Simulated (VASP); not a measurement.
# BiP in VASP: a series of runs, part 2 of 2

VASP 6.6.1.

## (4) Single point, PBE (species swapped into a sheet of the SnP type)

INCAR reads:

```
SYSTEM = BiP
PREC     = Accurate       ! precision mode
ENCUT    = 520            ! plane-wave cutoff, eV
EDIFF    = 1E-7           ! SCF threshold, eV
ISMEAR   = 0              ! smearing method
SIGMA    = 0.1            ! smearing width, eV
LREAL    = .FALSE.        ! projectors in reciprocal space
LASPH    = .TRUE.         ! aspherical terms in the spheres
NELM     = 100            ! most SCF steps
ALGO     = Normal         ! electronic algorithm
ISIF     = 2              ! what is computed and relaxed
LWAVE    = .FALSE.        ! write WAVECAR
LCHARG   = .FALSE.        ! write CHGCAR
LDIPOL   = .TRUE.       
IDIPOL   = 3            
DIPOL    = 0.5 0.5 0.500
GGA      = PE             ! functional
NBANDS   = 17             ! bands
```

KPOINTS reads:

```
regular mesh
0
G
  6 6 1
  0 0 0
```

POSCAR reads:

```
BiP
1.0
    4.0450307900      0.0000000000      0.0000000000
   -2.0225148800      3.5030987800      0.0000000000
    0.0000000000      0.0000000000     16.0000000000
Bi P
1 1
Direct
    0.0000000000      0.0000000000      0.5423519700
    0.6666666700      0.3333333300      0.4576480300
```

Potentials or basis: VASP PAW PBE potentials, release 64 (Bi_d, P).

Command:

```bash
$ cat potpaw_PBE.64/Bi_d/POTCAR potpaw_PBE.64/P/POTCAR > POTCAR
$ mpirun -np 1 vasp_std > vasp.out
```

OUTCAR:

```text
SYSTEM = BiP
   PREC = Accurate
   ENCUT = 520
   EDIFF = 1E-7
   ISMEAR = 0
   LREAL = .FALSE.
   LASPH = .TRUE.
   NELM = 100
   ISIF = 2
   GGA = PE

 ion  position               nearest neighbor table
   1  0.000  0.000  0.542-   2 2.70   2 2.70   2 2.70
   2  0.667  0.333  0.458-   1 2.70   1 2.70   1 2.70

  LATTYP: Found a hexagonal cell.
 ALAT       =     4.0450307900
 C/A-ratio  =     3.9554705095

  Lattice vectors:

 A1 = (   4.0450307900,   0.0000000000,   0.0000000000)
 A2 = (  -2.0225148800,   3.5030987800,   0.0000000000)
 A3 = (   0.0000000000,   0.0000000000,  16.0000000000)

Analysis of symmetry for initial positions (statically):
=====================================================================
 Subroutine PRICEL returns:
 Original cell was already a primitive cell.

 Routine SETGRP: Setting up the symmetry group for a
 hexagonal supercell.

 Subroutine GETGRP returns: Found  6 space group operations
 (whereof  6 operations were pure point group operations)
 out of a pool of 24 trial point group operations.

The static configuration has the point symmetry C_3v.

Analysis of symmetry for dynamics (positions and initial velocities):
=====================================================================
 Subroutine PRICEL returns:
 Original cell was already a primitive cell.

 Routine SETGRP: Setting up the symmetry group for a
 hexagonal supercell.

 Subroutine GETGRP returns: Found  6 space group operations
 (whereof  6 operations were pure point group operations)
 out of a pool of 24 trial point group operations.

The dynamic configuration has the point symmetry C_3v.

 Subroutine INISYM returns: Found  6 space group operations
 (whereof  6 operations are pure point group operations),
 and found     1 'primitive' translations

----------------------------------------------------------------------------------------

                                     Primitive cell

  volume of cell :     226.7223

  direct lattice vectors                    reciprocal lattice vectors
     4.045030790  0.000000000  0.000000000     0.247216907  0.142730738  0.000000000
    -2.022514880  3.503098780  0.000000000     0.000000000  0.285461548  0.000000000
     0.000000000  0.000000000 16.000000000     0.000000000  0.000000000  0.062500000

  length of vectors
     4.045030790  4.045029975 16.000000000     0.285461490  0.285461548  0.062500000

  position of ions in fractional coordinates (direct lattice)
     0.000000000  0.000000000  0.542351970
     0.666666670  0.333333330  0.457648030

  ion indices of the primitive-cell ions
   primitive index   ion index
                 1           1
                 2           2

----------------------------------------------------------------------------------------

 KPOINTS: regular mesh

Automatic generation of k-mesh.
 Grid dimensions read from file:
 generate k-points for:    6    6    1

 Generating k-lattice:

  Cartesian coordinates                     Fractional coordinates (reciprocal lattice)
     0.041202818  0.023788456  0.000000000     0.166666667  0.000000000  0.000000000
     0.000000000  0.047576925  0.000000000     0.000000000  0.166666667  0.000000000
     0.000000000  0.000000000  0.062500000     0.000000000  0.000000000  1.000000000

  Length of vectors
     0.047576915  0.047576925  0.062500000

  Shift w.r.t. Gamma in fractional coordinates (k-lattice)
     0.000000000  0.000000000  0.000000000

 Subroutine IBZKPT returns following result:
 ===========================================

 Found      7 irreducible k-points:

 Following reciprocal coordinates:
            Coordinates               Weight
  0.000000  0.000000  0.000000      1.000000
  0.166667 -0.000000  0.000000      6.000000
  0.333333 -0.000000  0.000000      6.000000
  0.500000 -0.000000  0.000000      3.000000
  0.166667  0.166667  0.000000      6.000000
  0.333333  0.166667  0.000000     12.000000
  0.333333  0.333333  0.000000      2.000000
   k-points           NKPTS =      7   k-points in BZ     NKDIM =      7   number of bands    NBANDS=     17
   number of dos      NEDOS =    301   number of ions     NIONS =      2
   total plane-waves  NPLWV = 108000
   dimension x,y,z NGX =    30 NGY =   30 NGZ =  120
   dimension x,y,z NGXF=    60 NGYF=   60 NGZF=  240
   ions per type =               1   1
   NGX,Y,Z   is equivalent  to a cutoff of  12.33, 12.33, 12.47 a.u.
   NGXF,Y,Z  is equivalent  to a cutoff of  24.66, 24.66, 24.94 a.u.
 SYSTEM =  BiP
   PREC   = accura    normal or accurate (medium, high low for compatibility)
   ISTART =      0    job   : 0-new  1-cont  2-samecut
   ICHARG =      2    charge: 1-file 2-atom 10-const
   ISPIN  =      1    spin polarized calculation?
   LNONCOLLINEAR =      F non collinear calculations
   LSORBIT =      F    spin-orbit coupling
   LASPH  =      T    aspherical Exc in radial PAW
   ENCUT  =  520.0 eV  38.22 Ry    6.18 a.u.   7.52  7.52 29.75*2*pi/ulx,y,z
   NELM   =    100;   NELMIN=  2; NELMDL= -5     # of ELM steps
   EDIFF  = 0.1E-06   stopping-criterion for ELM
   LREAL  =      F    real-space projection
   EDIFFG = 0.1E-05   stopping-criterion for IOM
   NSW    =      0    number of steps for IOM
   IBRION =     -1    ionic relax: 0-MD 1-quasi-New 2-CG
   NFREE  =      0    steps in history (QN), initial steepest desc. (CG)
   ISIF   =      2    stress and relaxation
   ISYM   =      2    0-nonsym 1-usesym 2-fastsym
   POTIM  = 0.5000    time-step for ionic-motion
   TEBEG  =    0.0;   TEEND  =   0.0 temperature during run
   PSTRESS=    0.0 pullay stress
   NELECT =      20.0000    total number of electrons
   NUPDOWN=      -1.0000    fix difference up-down
   EMIN   =  10.00;   EMAX   =-10.00  energy-range for DOS
   EFERMI =   0.00;   METHOD = LEGACY
   ISMEAR =     0;   SIGMA  =   0.10  broadening in eV -4-tet -1-fermi 0-gaus
   EFERMI_NEDOS =   21; number of points for ismear=-14 and -15
   IALGO  =     38    algorithm
   IMIX   =      4    mixing-type and parameters
     AMIX     =   0.40;   BMIX     =  1.00
     AMIX_MAG =   1.60;   BMIX_MAG =  1.00
  volume/ion in A,a.u.               =     113.36       765.00
  Fermi-wavevector in a.u.,A,eV,Ry     =   0.728764  1.377164  7.226008  0.531097
  Thomas-Fermi vector in A             =   1.820318
   LORBIT       =      0    0 simple, 1 ext, 2 COOP (PROOUT), +10 PAW based schemes
   GGA     = PE    functional components
   LHFCALC =     F    Hartree Fock is set to
   AEXX    =    0.0000 exact exchange contribution
   IVDW    =     0    specifies the selected vdW correction
   LEPSILON=     F    determine dielectric tensor
   LRPA    =     F    only Hartree local field effects (RPA)
 non-spin polarized calculation
 Gauss-broadening in eV      SIGMA  =   0.10
  energy-cutoff  :      520.00
  volume of cell :      226.72
 maximum number of plane-waves:      6147
   NGX = 15   NGY = 15   NGZ = 59

 number of electron      19.9999998 magnetization

 dipolmoment           0.000000      0.000000     -0.116894 electrons x Angstroem

 Free energy of the ion-electron system (eV)
  ---------------------------------------------------
  ext. energy  EPLUGINS =         0.00000000
  ---------------------------------------------------
  free energy    TOTEN  =        -8.70291918 eV

  energy without entropy =       -8.70291855  energy(sigma->0) =       -8.70291887

 E-fermi :  -2.2120     XC(G=0):  -3.1684

 val. band max:       -2.5321591019   @ k =   0.0000   0.0000   0.0000
 cond. band min:      -1.9194008841   @ k =   0.0000   0.0000   0.0000
 fundamental gap:      0.6127582178
 Fermi energy:        -2.2120403738

 k-point     1 :       0.0000    0.0000    0.0000
  band No.  band energies     occupation
      1     -24.8799      2.00000
      2     -24.8799      2.00000
      3     -24.8198      2.00000
      4     -24.8198      2.00000
      5     -24.8194      2.00000
      6     -14.9902      2.00000
[... 9 lines left out ...]
     16       3.3786      0.00000
     17       4.7705      0.00000
[... 101 lines left out ...]
 k-point     7 :       0.3333    0.3333    0.0000
  band No.  band energies     occupation
      1     -24.8788      2.00000
      2     -24.8578      2.00000
      3     -24.8293      2.00000
      4     -24.8273      2.00000
      5     -24.7951      2.00000
      6     -12.6815      2.00000
[... 9 lines left out ...]
     16       4.9352      0.00000
     17       5.0366      0.00000

------------------------ aborting loop because EDIFF is reached ----------------------------------------

 vacuum level on the upper side and lower side of the slab       (xc-potential included)        -0.835         0.627

  FORCE on cell =-STRESS in cart. coord.  units (eV):
  Direction    XX          YY          ZZ          XY          YZ          ZX
  --------------------------------------------------------------------------------------
  -------------------------------------------------------------------------------------
  Total       -1.1086139     -1.1086135      0.7201279     -0.0000002      0.0000000      0.0000000
  in kB       -7.8342370     -7.8342341      5.0889243     -0.0000012      0.0000000      0.0000000
  external PRESSURE =      -3.5265156 kB  Pullay stress =       0.0000000 kB

 VOLUME and BASIS-vectors are now :
 -----------------------------------------------------------------------------
  energy-cutoff  :      520.00
  volume of cell :      226.72
      direct lattice vectors                 reciprocal lattice vectors
     4.045030790  0.000000000  0.000000000     0.247216907  0.142730738  0.000000000
    -2.022514880  3.503098780  0.000000000     0.000000000  0.285461548  0.000000000
     0.000000000  0.000000000 16.000000000     0.000000000  0.000000000  0.062500000

 POSITION                                       TOTAL-FORCE (eV/Angst)
 -----------------------------------------------------------------------------------
      0.00000      0.00000      8.67763        -0.000000      0.000000      0.541542
      2.02252      1.16770      7.32237         0.000000     -0.000000     -0.541542
 -----------------------------------------------------------------------------------
    total drift:                               -0.000002      0.000005     -0.000059

  FREE ENERGIE OF THE ION-ELECTRON SYSTEM (eV)
  ---------------------------------------------------
  free  energy   TOTEN  =        -8.7029191793 eV

  energy  without entropy=       -8.7029185529  energy(sigma->0) =       -8.70291887

 vacuum level on the upper side and lower side of the slab         1.749         3.261
```

Run time: 41 s. Hardware: 1 thread of Intel Xeon Platinum 8559C (Emerald Rapids), shared host; peak memory 0.31 GiB.

Results:

- Free energy: -8.7029 eV
- Largest force: 0.542 eV/Å
- Band gap on the k mesh: 0.61 eV, direct

Forces on the atoms (eV/Å):
```
Bi   0.000  0.000  0.542
P    0.000  0.000 -0.542
```

Caveat: spin-orbit coupling is left out, which as a rule narrows the gap of such compounds by several tenths of an eV.
